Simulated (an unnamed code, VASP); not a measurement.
## ZnSe: VASP beside the unnamed code

One calculation is typed for both programs; each brings its own data sets. How far apart do they land? The cell is generated by rule, not measured, and may not be a known phase. Of the first pair: The structure shown is the start of the unnamed-code relaxation below; VASP solves that cell, so the two are compared at the walk's first step.

Calculated with the unnamed code; plane waves, with VASP 6.6.1 beside it; PBEsol.

**1. Set-up**

Symmetry: R3m, No. 160, trigonal system. Conventional cell: a = 4.200 Å, b = 4.200 Å, c = 9.700 Å, α = 90.00°, β = 90.00°, γ = 120.00°. Nearest to Zn lie 4 Se at 2.42 to 2.56 Å. Nearest to Se lie 4 Zn at 2.42 to 2.56 Å. Farther neighbours and most contacts between anions are not listed.

**2. The unnamed code: relaxation, PBEsol**

The unnamed code runs on its default PAW (the set named soft_2) files.

The two programs are compared at the cell with which this relaxation starts, whose forces are those of its first step.

Contents of input.yaml:

```yaml
crystal:
  lattice:
    - [4.2, 0.0, 0.0]
    - [-2.1, 3.6373066959, 0.0]
    - [0.0, 0.0, 9.6998519365]
  atoms:
    - { symbol: Zn, position: [0.0, 0.0, 0.0] }
    - { symbol: Se, position: [0.0, 0.0, 0.25] }
    - { symbol: Zn, position: [0.3333333333, 0.6666666667, 0.3333333333] }
    - { symbol: Se, position: [0.3333333333, 0.6666666667, 0.5833333333] }
    - { symbol: Zn, position: [0.6666666667, 0.3333333333, 0.6666666667] }
    - { symbol: Se, position: [0.6666666667, 0.3333333333, 0.9166666667] }
kpoints:
  mp_grid: { grid: [6, 6, 4] }
scf:
  occupations: { method: fixed }
  max_iter: 120
hamiltonian:
  xc: pbesol
output: {}
relax:
  f_tol: 0.01
  max_steps: 40
  cell: { fix: [a, b, angles] }
```

On the command line:

```bash
> dft run input.yaml --threads 4 --pin off --max-ram 10240MiB --backend cpu --events-out ev --progress --plain --runs-dir out
```

Numbers of over 12 decimals in the logs are rounded to 6 here.

Output:

```text
Engine: dft, aarch64-unknown-linux-gnu
Pseudopotentials: kind: paw
Pseudopotential: Zn, paw, valence charge 12, recommended cutoff 420 eV (normal), Zn.paw
Pseudopotential: Se, paw, valence charge 16, recommended cutoff 420 eV (normal), Se.paw
Functional definition: PBEsol
  exchange = pbesol_x
  correlation = pbesol_c
Crystal: 6 atoms, lattice volume = 148.182 Å³
Basis set: ecut = 420 eV, 2859 PW (Γ), exchange–correlation on 60×60×144 points (8 copies of the dense FFT grid, shifted against one another)
Bands: 51, of which v1, the nominal top of the filled ones, is band 42 counted from 1 (41 counted from 0)
Symmetry: 18 space group operations
Space group: R3m (ITA 160), of the structure as read, at distance tolerance 5.3e-5 Å
k-points: 24 of 144 (time reversal used)
Non-local potential: Zn, projectors of the file, l = 0: 2, l = 1: 2, l = 2: 3, l = 3: 1
Non-local potential: Se, projectors of the file, l = 0: 2, l = 1: 2, l = 2: 3, l = 3: 1
PAW form: soft (Blöchl's): semilocal exchange-correlation on the pseudo side does not see the compensation charge
PAW frozen core: Zn, regenerated for the run's functional, and the local potential with it (the file was generated under x = pbe(κ = 0.804, μ = 0.219515), c = pbe(β = 0.066725))
PAW frozen core: Se, regenerated for the run's functional, and the local potential with it (the file was generated under x = pbe(κ = 0.804, μ = 0.219515), c = pbe(β = 0.066725))
PAW one-centre angular grid: Zn, 590 points (default); XC on 64 Gauss nodes
PAW one-centre angular grid: Se, 590 points (default); XC on 64 Gauss nodes
Initial density: superposition of atomic densities (neutral atoms: chi_scale 0, normalization atom), corrected by the library's trained network
Initial wavefunctions: pseudopotential atomic-orbital guess
Functional: x = pbesol(κ = 0.804, μ = 0.123457), c = pbesol(β = 0.046)
SCF iter   1: F=—  HF=-26119.024366 eV  |F-HF|=—  |Δ(HF+E_count)|=         —  Δρ=3.60e-3  dr2=2.17e-2  ethr=1.77e-3  ⟨swp⟩=5.1  Hψ=4257  notcnv=0  defer=146
preconditioner: auto → Resta (q_TF=auto, 2.482 Å⁻¹)  ε∞=5.4  [insulator: Δε(μ)=0.781 eV  Ē_g=10.701 eV  n_scr=36 (ndim 8)  ℏωp=22.4 eV  f_vac=0.142  ε∞_Penn≈5.4]
SCF iter   2: F=—  HF=-26119.017925 eV  |F-HF|=—  |Δ(HF+E_count)|=   6.44e-3  Δρ=1.30e-3  dr2=4.78e-3  ethr=2.58e-5  ⟨swp⟩=2.0  Hψ=2061  notcnv=0  defer=159
SCF iter   3: F=—  HF=-26119.017361 eV  |F-HF|=—  |Δ(HF+E_count)|=   5.65e-4  Δρ=9.97e-4  dr2=1.45e-3  ethr=5.70e-6  ⟨swp⟩=2.0  Hψ=1781  notcnv=0  defer=112
automatic band count: iteration 3 solves 49 bands in place of 51: the levels show a gap, and the empty bands left out lie too high to hold charge; the band table lists the bands solved (type scf.n_extra_bands for more)
SCF iter   4: F=—  HF=-26119.017203 eV  |F-HF|=—  |Δ(HF+E_count)|=   1.58e-4  Δρ=3.40e-4  dr2=2.21e-4  ethr=1.73e-6  ⟨swp⟩=2.0  Hψ=1762  notcnv=0  defer=112
SCF iter   5: F=—  HF=-26119.017321 eV  |F-HF|=—  |Δ(HF+E_count)|=   1.18e-4  Δρ=1.49e-4  dr2=4.45e-5  ethr=2.63e-7  ⟨swp⟩=2.0  Hψ=1784  notcnv=0  defer=75
SCF iter   6: F=—  HF=-26119.017378 eV  |F-HF|=—  |Δ(HF+E_count)|=   5.77e-5  Δρ=3.28e-5  dr2=1.18e-6  ethr=5.30e-8  ⟨swp⟩=2.1  Hψ=1777  notcnv=0  defer=44
SCF iter   7: F=-26119.017381 eV  HF=-26119.017381 eV  |F-HF|=6.64e-8  |Δ(HF+E_count)|=   2.62e-6  Δρ=6.07e-6  dr2=4.38e-8  ethr=1.19e-10  ⟨swp⟩=3.1  Hψ=5158  notcnv=0
SCF 1 converged in 7 iterations: F = -26119.017381 eV  dr2 = 4.38e-8
  greatest PAW one-centre occupation: 1.000 electrons in one spin orbital (limit 2), on the Se atom at site 5 (counted from 0), in its partial waves of l = 2
relax step   1: F+E_penalty+E_count = -26119.01738116 eV  Δ(F+E_penalty+E_count) = +0.000e0 eV  max|allowed force component| = 2.592e-1 eV/Å  Δτ_max = 0.0000 Å  P = -4.862 GPa  Ω = 148.182 Å³  fix = [a, b, alpha, beta, gamma]  reactions: a -6.580, b -6.580 GPa  (7 SCF iters, dr2 threshold 1.00e-7 eV, accepted)
[...]
relax step   2: F+E_penalty+E_count = -26119.06655835 eV  Δ(F+E_penalty+E_count) = -4.918e-2 eV  max|allowed force component| = 9.372e-2 eV/Å  Δτ_max = 0.0360 Å  P = -3.726 GPa  Ω = 143.868 Å³  energy of the carried Pulay correction = +1.225e-3 eV  fix = [a, b, alpha, beta, gamma]  reactions: a -5.907, b -5.907 GPa  (6 SCF iters, dr2 threshold 6.00e-7 eV, accepted)
[...]
relax step   3: F+E_penalty+E_count = -26119.06837230 eV  Δ(F+E_penalty+E_count) = -1.814e-3 eV  max|allowed force component| = 4.620e-2 eV/Å  Δτ_max = 0.0038 Å  P = -3.813 GPa  Ω = 143.967 Å³  energy of the carried Pulay correction = +1.196e-3 eV  fix = [a, b, alpha, beta, gamma]  reactions: a -5.888, b -5.888 GPa  (4 SCF iters, dr2 threshold 6.00e-7 eV, accepted)
[...]
relax step   4: F+E_penalty+E_count = -26119.06897547 eV  Δ(F+E_penalty+E_count) = -6.032e-4 eV  max|allowed force component| = 1.229e-4 eV/Å  Δτ_max = 0.0035 Å  P = -3.917 GPa  Ω = 144.134 Å³  energy of the carried Pulay correction = +1.148e-3 eV  fix = [a, b, alpha, beta, gamma]  reactions: a -5.878, b -5.878 GPa  (5 SCF iters, dr2 threshold 2.85e-7 eV, accepted)
[...]
relax step   5: F+E_penalty+E_count = -26119.06786467 eV  Δ(F+E_penalty+E_count) = +1.111e-3 eV  max|allowed force component| = 1.058e-5 eV/Å  Δτ_max = 0.0000 Å  P = -3.918 GPa  Ω = 144.134 Å³  fix = [a, b, alpha, beta, gamma]  reactions: a -5.878, b -5.878 GPa  stress off target by 2.96e-3 GPa on what of the cell is left free  SCF on the basis re-selected at this cell (its energy is not comparable with the rows above)  (7 SCF iters)
basis re-selected at this cell: Δ(F+E_penalty+E_count) = +1.111e-3 eV, ΔP = -0.001 GPa vs the last step (what re-selecting the basis moved, of the pressure what is left beyond the Pulay correction that the steps carried, after the strain that the cell walked since its last selection, with what the two solves' SCF thresholds leave and, on support functions, any second-order correction that the steps lacked; it is no measure of the basis error at this ecutwfc). The dense FFT grid was sized anew with the basis: this SCF ran on 30×30×64 points, the steps before it on 30×30×72, so part of this shift can come from that change (see relax.cell in the input reference). [rest of the remark cut]
SCF converged after 7 iterations
Free energy (F): -26119.067865 eV
Harris-Foulkes:  -26119.067865 eV  (|F-HF|=2.18e-11)
Internal energy: -26119.067865 eV  (E = F + TS)
E sigma→0 (E₀):  -26119.067865 eV
Fermi energy:    6.105283 eV
--- Per-component energies (eV) ---
  E_band       = -1205.524809
  E_kinetic    = 746.107575
  E_local      = -13420.047671  (includes V_loc(G=0)·N_el)
  E_nonlocal   = 70.155718
  E_hartree    = 6193.165490
  E_xc         = -714.122922
  E_vxc        = -448.060891  (∫ρ·V_xc dr)
  E_paw        = -10979.144476  (= ΣΔE_a)
  E_vpaw       = -540.007983  (= ΣTr[D̂ρ^β])
  E_aug_tail   = -0.002765  (compensation charges beyond the density's cutoff)
  E_ewald      = -8020.596231
  E_core_change = 5.417416  (= ΣΔE_core)
  E_smearing   = -0.000000  (= −TS)
  E_closure    = -0.000000  (closes the sum)
  Σ components = -26119.067865   (vs F -26119.067865, Δ=0.00e0)
--- Forces (eV/Å), atoms counted from 1 ---
  atom   1  Zn     0.00000000     0.00000000     0.00001068
  atom   2  Se     0.00000000    -0.00000000    -0.00001049
  atom   3  Zn     0.00000000     0.00000000     0.00001068
  atom   4  Se     0.00000000    -0.00000000    -0.00001049
  atom   5  Zn    -0.00000000     0.00000000     0.00001068
  atom   6  Se     0.00000000    -0.00000000    -0.00001049
  max |Σ_I F_I| component: 5.65e-7 eV/Å
--- Stress (GPa, compression-positive) ---
       -5.878048       0.000000       0.000000
        0.000000      -5.878048       0.000000
        0.000000       0.000000       0.002958
  P = ⅓ Tr σ = -3.9177 GPa (-39.177 kbar)
--- Relaxed structure (4 steps of the walk, 4 accepted, 1 SCFs on fresh bases) ---
  F+E_penalty+E_count = -26119.06786467 eV   max|allowed force component| = 1.058e-5 eV/Å   (the final SCF, on the basis selected at the relaxed cell)
  cell:  # Å, volume = 144.1336 Å³
    - [4.200000, 0, 0]
    - [-2.100000, 3.637307, 0]
    - [0, 0, 9.434869]
  atoms:
    - { symbol: Zn, position: [0, 0, -0.00446879] }
    - { symbol: Se, position: [0, 0, 0.254469] }
    - { symbol: Zn, position: [0.333333, 0.666667, 0.328865] }
    - { symbol: Se, position: [0.333333, 0.666667, 0.587802] }
    - { symbol: Zn, position: [0.666667, 0.333333, 0.662198] }
    - { symbol: Se, position: [0.666667, 0.333333, 0.921135] }
```

The job ended after 18 s (4 threads of Arm Neoverse V1, shared host; peak memory 0.52 GiB).

**3. VASP: single point, PBEsol, start cell, pair 1**

The same cell, functional and mesh now go to VASP, with its own data sets.

Lines of VASP's logs that name or quote its potential files are left out.

Contents of INCAR:

```
SYSTEM = ZnSe
PREC = Accurate
ENCUT = 400
EDIFF = 1E-06
NELM = 120
ISMEAR = 0
SIGMA = 0.01
LREAL = .FALSE.
ALGO = Normal
GGA = PS
NBANDS = 33
LORBIT = 11
LWAVE = .FALSE.
LCHARG = .FALSE.
ISIF = 2
LASPH = .TRUE.
GGA_COMPAT = .FALSE.
EFERMI = MIDGAP
KPAR = 2
```

Contents of POSCAR:

```
ZnSe
1.0
    4.2000000000      0.0000000000      0.0000000000
   -2.1000000000      3.6373070000      0.0000000000
    0.0000000000      0.0000000000      9.6998520000
Zn Se
3 3
Direct
    0.0000000000      0.0000000000      0.0000000000
    0.3333332875      0.6666665750      0.3333333333
    0.6666667125      0.3333334250      0.6666666667
    0.0000000000      0.0000000000      0.2500000000
    0.3333332875      0.6666665750      0.5833333333
    0.6666667125      0.3333334250      0.9166666667
```

Contents of KPOINTS:

```
Automatic mesh
0
Gamma
6 6 4
0 0 0
```

PAW data sets: Zn and Se (PBE family, release 64).

On the command line:

```bash
> mpirun -np 2 vasp_std
```

Output:

```text
[banner, memory and clock lines left out]
running    2 mpi-ranks, on    1 nodes
 distrk:  each k-point on    1 cores,    2 groups
 distr:  one band on    1 cores,    1 groups

 POSCAR found type information on POSCAR ZnSe
 POSCAR found :  2 types and       6 ions
|                                                                             |
|               ----> ADVICE to this user running VASP <----                  |
|                                                                             |
|     You enforced a specific xc type in the INCAR file but a different       |
|     [... a line on the potential file left out ...]
|     I HOPE YOU KNOW WHAT YOU ARE DOING!                                     |
|                                                                             |

 LDA part: xc-table for (Slater+PW92), standard interpolation
 POSCAR, INCAR and KPOINTS ok, starting setup
 FFT: planning ... GRIDC
 FFT: planning ... GRID_SOFT
 FFT: planning ... GRID
 WAVECAR not read
 entering main loop
       N       E                     dE             d eps       ncg     rms          rms(c)
DAV:   1     0.335454314675E+03    0.33545E+03   -0.21570E+04  1584   0.152E+03
DAV:   2     0.138534039751E+02   -0.32160E+03   -0.31344E+03  1691   0.344E+02
DAV:   3    -0.201250070480E+02   -0.33978E+02   -0.33778E+02  1859   0.116E+02
DAV:   4    -0.209151039526E+02   -0.79010E+00   -0.78881E+00  1819   0.180E+01
DAV:   5    -0.209224929106E+02   -0.73890E-02   -0.73860E-02  1878   0.165E+00    0.710E+00
DAV:   6    -0.200027547867E+02    0.91974E+00   -0.26114E+00  2104   0.368E+01    0.563E+00
DAV:   7    -0.199928589835E+02    0.98958E-02   -0.13601E+00  1752   0.603E+00    0.237E+00
DAV:   8    -0.199861246502E+02    0.67343E-02   -0.46976E-02  1975   0.280E+00    0.625E-01
DAV:   9    -0.199850461718E+02    0.10785E-02   -0.11074E-02  1882   0.179E+00    0.121E-01
DAV:  10    -0.199850965495E+02   -0.50378E-04   -0.10429E-03  1813   0.366E-01    0.702E-02
DAV:  11    -0.199852327667E+02   -0.13622E-03   -0.44179E-04  1909   0.162E-01    0.234E-02
DAV:  12    -0.199852121473E+02    0.20619E-04   -0.19089E-04  2104   0.184E-01    0.743E-03
DAV:  13    -0.199852151680E+02   -0.30207E-05   -0.19408E-05  1709   0.289E-02    0.418E-03
DAV:  14    -0.199852146243E+02    0.54367E-06   -0.25934E-06  1389   0.164E-02
   1 F= -.19985215E+02 E0= -.19985215E+02  d E =0.000000E+00
```

Hardware: 2 MPI ranks of AMD EPYC 7R13 (Zen 3), shared host.

(Continued in part 2 of 2.)

[Lines on the potential files, build, host, timing and source positions are cut from VASP's logs without a mark.]

[Logs are printed without paths, hosts, clocks, repeated set-up lines and the standing remarks that a program may print on its own settings, such as how far it seeks lower states.]

[Hosts, paths, dates, database ids (printed as entryN), source tags and the programs' standing remarks are cut or masked in the printed files.]

[VASP runs that did not converge can be left out without a line of their own.]
